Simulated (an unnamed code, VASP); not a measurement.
# Cross-check of Sb (zigzag Sb chain) between VASP and the unnamed code, part 2 of 2

Aim: how closely do two programs agree when they are given the same cell, functional and k mesh? The structure shown is the end of the unnamed-code relaxation below.

VASP 6.6.1 and the unnamed code.

So far. Step 4 (Side by side): The forces differ by 69 meV/Å r.m.s., where the r.m.s. force is 0.000 eV/Å in the unnamed code and 0.069 eV/Å in VASP: the atoms lie near their places of rest in the unnamed code, so a percentage would say little (all taken over all components).

## Step 5: unnamed code: relaxation, LDA

Level of this step: the unnamed code beside VASP: Kohn-Sham DFT, plane waves, LDA (unnamed code).

This run makes the geometry at which the two programs are then compared. The cell compared in this pair holds 261.91 Å³, against 264.17 Å³ for the pair before.

The structure compared here is the end of the unnamed-code relaxation.

input.yaml

```yaml
crystal:
  lattice:
    - [9.0, 0.0, 0.0]
    - [0.0, 7.5, 0.0]
    - [0.0, 0.0, 4.6637291855]
  atoms:
    - { symbol: Sb, position: [0.431118089, 0.5, 0.0], spin: 0.3 }
    - { symbol: Sb, position: [0.568881911, 0.5, 0.5], spin: 0.3 }
magnetization:
  spin_polarized: true
kpoints:
  mp_grid: { grid: [1, 1, 18] }
scf:
  occupations: { method: fermi_dirac, width: 0.05 }
hamiltonian:
  xc: lda
relax:
  cell: { fix: [a, b, alpha, beta, gamma] }
  max_steps: 60
```

Command:

```
> dft run input.yaml --threads 4 --pin off --max-ram 8192MiB --backend cpu --events-out ev --progress --plain --runs-dir out
```

Numbers of over 12 decimals in the logs are rounded to 6 here.

The program printed:

```text
[...]
Crystal: 2 atoms, lattice volume = 314.802 Å³
Basis set: ecut = 420 eV, 6133 PW (Γ)
Bands: 20, of which v1, the nominal top of the filled ones, is band 15 counted from 1 (14 counted from 0)
Symmetry: 8 space group operations
[...]
k-points: 10 of 18
[...]
Starting moments: Σ|m| = 0.6 μB on 2 of 2 sites
[...]
-0.000000       0.202408      -0.000000
        0.000000      -0.000000      -0.005583
  P = ⅓ Tr σ = 0.0180 GPa (0.180 kbar)
--- Relaxed structure (8 steps of the walk, 8 accepted, 1 SCFs on fresh bases) ---
[...]
cell:  # Å, volume = 261.9146 Å³
    - [9.0, 0, 0]
    - [0, 7.5, 0]
    - [0, 0, 3.880216]
  atoms:
    - { symbol: Sb, position: [0.395975, 0.500000, 0] }
    - { symbol: Sb, position: [0.604025, 0.500000, 0.5] }
[key lines of the parts left out:]
SCF converged after 6 iterations
Magnetization: 0.0000 μB (15.0000 up, 15.0000 down)
Free energy (F): -12669.910226 eV
Fermi energy:    -1.656810 eV
```

Run time: 29 s. Hardware: 4 threads of Arm Neoverse V2, shared host.

## Step 6: VASP: single point, LDA

The same cell, functional (in two slightly different forms), mesh and smearing now go to VASP, with its own data sets.

INCAR

```
SYSTEM = Sb
PREC = Accurate
ENCUT = 500
EDIFF = 1E-06
NELM = 200
ISMEAR = -1
SIGMA = 0.05
LREAL = .FALSE.
ALGO = Normal
GGA = CA
NBANDS = 12
ISPIN = 2
MAGMOM = 0 0
LORBIT = 11
LWAVE = .FALSE.
LCHARG = .FALSE.
ISIF = 2
LASPH = .TRUE.
GGA_COMPAT = .FALSE.
KPAR = 2
```

POSCAR

```
Sb
1.0
    9.0000000000      0.0000000000      0.0000000000
    0.0000000000      7.5000000000      0.0000000000
    0.0000000000      0.0000000000      3.8802162947
Sb
2
Direct
    0.3959750358      0.5000000000      0.0000000000
    0.6040249642      0.5000000000      0.5000000000
```

KPOINTS

```
Automatic mesh
0
Gamma
1 1 18
0 0 0
```

PAW data sets: Sb (LDA family, release 64).

Command:

```
> mpirun -np 2 vasp_std
```

The program printed:

```text
[banner, memory and clock lines left out]
running    2 mpi-ranks, on    1 nodes
[...]
LDA part: xc-table for (Slater(with rela. corr.)+CA(PZ))
 , standard interpolation
 POSCAR, INCAR and KPOINTS ok, starting setup
[...]
entering main loop
       N       E                     dE             d eps       ncg     rms          rms(c)
DAV:   1     0.453336353989E+02    0.45334E+02   -0.27034E+03   480   0.517E+02
DAV:   2    -0.361524041118E+01   -0.48949E+02   -0.46799E+02   684   0.851E+01
DAV:   3    -0.793333089863E+01   -0.43181E+01   -0.42973E+01   628   0.307E+01
DAV:   4    -0.803077894248E+01   -0.97448E-01   -0.97339E-01   536   0.574E+00
[...]
DAV:  14    -0.787577911910E+01   -0.19215E-04   -0.25347E-06   480   0.473E-03    0.140E-03
DAV:  15    -0.787578664318E+01   -0.75241E-05   -0.16799E-06   512   0.357E-03    0.110E-03
DAV:  16    -0.787578720989E+01   -0.56671E-06   -0.51118E-08   476   0.839E-04
   1 F= -.78757872E+01 E0= -.78718817E+01  d E =-.781096E-02  mag=    -0.0000
```

OUTCAR, selected parts (step 6):

```text
  Total        0.0468561      0.3262300      0.1821115      0.0000000      0.0000000      0.0000000
  in kB        0.2866271      1.9956058      1.1140079      0.0000000      0.0000000      0.0000000
  external PRESSURE =       1.1320803 kB  Pullay stress =       0.0000000 kB

 POSITION                                       TOTAL-FORCE (eV/Angst)
 -----------------------------------------------------------------------------------
      3.56378      3.75000      0.00000        -0.152865      0.000000      0.000000
      5.43622      3.75000      1.94011         0.152865      0.000000      0.000000
 -----------------------------------------------------------------------------------
    total drift:                               -0.000000     -0.000000     -0.000000

  FREE ENERGIE OF THE ION-ELECTRON SYSTEM (eV)
  ---------------------------------------------------
  free  energy   TOTEN  =        -7.8757872099 eV

  energy  without entropy=       -7.8679762467  energy(sigma->0) =       -7.87188173

 magnetization (x)
# of ion       s       p       d       tot
------------------------------------------
    1        0.000  -0.000  -0.000  -0.000
    2        0.000  -0.000  -0.000  -0.000
--------------------------------------------------
tot          0.000  -0.000  -0.000  -0.000

[... 1 part as in an earlier step ...]

[... 2 further parts left out ...]
[key lines of the parts left out:]
E-fermi :  -2.2841
```

## Step 7: Comparison

What differs besides the data sets and the points named for the pairs above, as far as they apply: the two LDA forms differ slightly; the data sets hold 30 valence electrons in the unnamed code (on its default PAW (the set named soft_2) files) and 10 in VASP; VASP's log shows a relativistic correction to its local exchange, the unnamed code's none. Total energies have different zeros and are not compared.

The two programs side by side:

```tsv
quantity	unnamed code	VASP	difference
pressure (GPa)	0.02	0.11	-0.10
```

Forces (eV/Å; atoms numbered as in POSCAR):

```tsv
atom	unnamed code x, y, z	VASP x, y, z
Sb1	-0.001, 0.000, 0.000	-0.153, 0.000, 0.000
Sb2	0.001, 0.000, 0.000	0.153, 0.000, 0.000
```

The forces differ by 88 meV/Å r.m.s., where the r.m.s. force is 0.000 eV/Å in the unnamed code and 0.088 eV/Å in VASP: the atoms lie near their places of rest in the unnamed code, so a percentage would say little (all taken over all components).

## Step 8: unnamed code: relaxation, r2SCAN

This run makes the geometry at which the two programs are then compared. The cell compared in this pair holds 266.98 Å³, against 261.91 Å³ for the pair before.

The structure compared here is the end of the unnamed-code relaxation.

input.yaml: that of step 5 with these lines changed.

```diff
@@ -15,3 +15,3 @@
 hamiltonian:
-  xc: lda
+  xc: r2scan
 relax:
```

Command:

```
> dft run input.yaml --threads 4 --pin off --max-ram 8192MiB --backend cpu --events-out ev --progress --plain --runs-dir out
```

The program printed:

```text
[...]
Crystal: 2 atoms, lattice volume = 314.802 Å³
Basis set: ecut = 500 eV, 8019 PW (Γ), exchange–correlation on 288×240×144 points (64 copies of the dense FFT grid, shifted against one another)
Bands: 20, of which v1, the nominal top of the filled ones, is band 15 counted from 1 (14 counted from 0)
Symmetry: 8 space group operations
[...]
-0.000000       0.186573       0.000000
       -0.000000       0.000000      -0.001439
  P = ⅓ Tr σ = 0.0205 GPa (0.205 kbar)
--- Relaxed structure (8 steps of the walk, 8 accepted, 1 SCFs on fresh bases) ---
[...]
cell:  # Å, volume = 266.9818 Å³
    - [9.0, 0, 0]
    - [0, 7.5, 0]
    - [0, 0, 3.955286]
  atoms:
    - { symbol: Sb, position: [0.395984, 0.500000, 0.0] }
    - { symbol: Sb, position: [0.604016, 0.500000, 0.5] }
[key lines of the parts left out:]
SCF converged after 6 iterations
Magnetization: 0.0000 μB (15.0000 up, 15.0000 down)
Free energy (F): -12997.009382 eV
Fermi energy:    -1.677918 eV
```

Elapsed: 1.9 min, on 4 threads of Arm Neoverse V2, shared host.

## Step 9: VASP: single point, r2SCAN

The same cell, functional, mesh and smearing now go to VASP, with its own data sets.

INCAR

```
SYSTEM = Sb
PREC = Accurate
ENCUT = 550
EDIFF = 1E-06
NELM = 200
ISMEAR = -1
SIGMA = 0.05
LREAL = .FALSE.
ALGO = Normal
METAGGA = R2SCAN
LASPH = .TRUE.
NBANDS = 12
ISPIN = 2
MAGMOM = 0 0
LORBIT = 11
LWAVE = .FALSE.
LCHARG = .FALSE.
ISIF = 2
GGA_COMPAT = .FALSE.
LMIXTAU = .TRUE.
KPAR = 2
```

POSCAR

```
Sb
1.0
    9.0000000000      0.0000000000      0.0000000000
    0.0000000000      7.5000000000      0.0000000000
    0.0000000000      0.0000000000      3.9552864792
Sb
2
Direct
    0.3959837366      0.5000000000      0.0000000000
    0.6040162634      0.5000000000      0.5000000000
```

KPOINTS is that of step 6.

The projector-augmented-wave data sets are Sb (PBE family, release 64).

Command:

```
> mpirun -np 2 vasp_std
```

The program printed:

```text
[banner, memory and clock lines left out]
running    2 mpi-ranks, on    1 nodes
[...]
[... a notice as in an earlier step ...]

 LDA part: xc-table for (None), standard interpolation
 POSCAR, INCAR and KPOINTS ok, starting setup
[...]
entering main loop
       N       E                     dE             d eps       ncg     rms          rms(c)
DAV:   1     0.469595149927E+01    0.46960E+01   -0.27577E+03   480   0.558E+02
DAV:   2    -0.467833604870E+02   -0.51479E+02   -0.49394E+02   660   0.898E+01
DAV:   3    -0.514247468509E+02   -0.46414E+01   -0.46176E+01   628   0.319E+01
DAV:   4    -0.515212132846E+02   -0.96466E-01   -0.96443E-01   528   0.574E+00
[...]
DAV:  37    -0.501372686158E+02   -0.42855E-05   -0.21773E-06   480   0.188E-02    0.161E-03
DAV:  38    -0.501372713843E+02   -0.27685E-05   -0.26286E-06   480   0.186E-02    0.107E-03
DAV:  39    -0.501372719022E+02   -0.51795E-06   -0.10769E-06   496   0.118E-02
   1 F= -.50137272E+02 E0= -.50133375E+02  d E =-.779332E-02  mag=     0.0000
```

OUTCAR, selected parts (step 9):

```text
  Total       -0.0084391      0.3060739      0.1005458      0.0000000      0.0000000      0.0000000
  in kB       -0.0506434      1.8367719      0.6033827      0.0000000      0.0000000      0.0000000
  external PRESSURE =       0.7965037 kB  Pullay stress =       0.0000000 kB

 POSITION                                       TOTAL-FORCE (eV/Angst)
 -----------------------------------------------------------------------------------
      3.56385      3.75000      0.00000        -0.108532      0.000000      0.000000
      5.43615      3.75000      1.97764         0.108532      0.000000      0.000000
 -----------------------------------------------------------------------------------
    total drift:                                0.000000     -0.000000     -0.000000

  FREE ENERGIE OF THE ION-ELECTRON SYSTEM (eV)
  ---------------------------------------------------
  free  energy   TOTEN  =       -50.1372719022 eV

  energy  without entropy=      -50.1294785788  energy(sigma->0) =      -50.13337524

 magnetization (x)
# of ion       s       p       d       tot
------------------------------------------
    1        0.000   0.000   0.000   0.000
    2        0.000   0.000   0.000   0.000
--------------------------------------------------
tot          0.000   0.000   0.000   0.000

[... 1 part as in an earlier step ...]

[... 2 further parts left out ...]
[key lines of the parts left out:]
E-fermi :  -2.3233
```

## Step 10: Comparison

What differs besides the data sets and the points named for the pairs above, as far as they apply: VASP keeps PBE cores, the unnamed code makes them for the functional; the data sets hold 30 valence electrons in the unnamed code (on its default PAW (the set named soft_2) files) and 10 in VASP; the cutoff is 500 eV in the unnamed code and 550 eV in VASP. Total energies have different zeros and are not compared.

The two programs side by side:

```tsv
quantity	unnamed code	VASP	difference
pressure (GPa)	0.02	0.08	-0.06
```

Forces (eV/Å; atoms numbered as in POSCAR):

```tsv
atom	unnamed code x, y, z	VASP x, y, z
Sb1	0.000, 0.000, 0.000	-0.109, 0.000, 0.000
Sb2	0.000, 0.000, 0.000	0.109, 0.000, 0.000
```

The forces differ by 62 meV/Å r.m.s., where the r.m.s. force is 0.000 eV/Å in the unnamed code and 0.063 eV/Å in VASP: the atoms lie near their places of rest in the unnamed code, so a percentage would say little (all taken over all components).

## Step 11: Outcome

| Quantity | Value |
| --- | --- |
| r.m.s. force difference (single point, PBEsol) | 69 meV/Å |
| r.m.s. force difference (single point, LDA) | 88 meV/Å |
| r.m.s. force difference (single point, r2SCAN) | 62 meV/Å |

What this shows: The r.m.s. force difference is 88 meV/Å (single point, LDA), beyond the 12 meV/Å picked in this series as the mark of a large difference. The data sets hold unlike numbers of valence electrons (30 in the unnamed code and 10 in VASP), so part of the differences may come from the potentials. What causes the difference of the single point, PBEsol pair stays open here. What causes the difference of the single point, LDA pair stays open here. What causes the difference of the single point, r2SCAN pair stays open here. 5 further pairs of this series are not shown here. How closely two codes agree says nothing of how well the functional describes the real material.

[Lines on the potential files, build, host, timing and source positions are cut from VASP's logs without a mark.]

[Logs are printed without paths, hosts, clocks, repeated set-up lines and the standing remarks that a program may print on its own settings, such as how far it seeks lower states.]

[Hosts, paths, dates, database ids (printed as entryN), source tags and the programs' standing remarks are cut or masked in the printed files.]

[VASP runs that did not converge can be left out without a line of their own.]
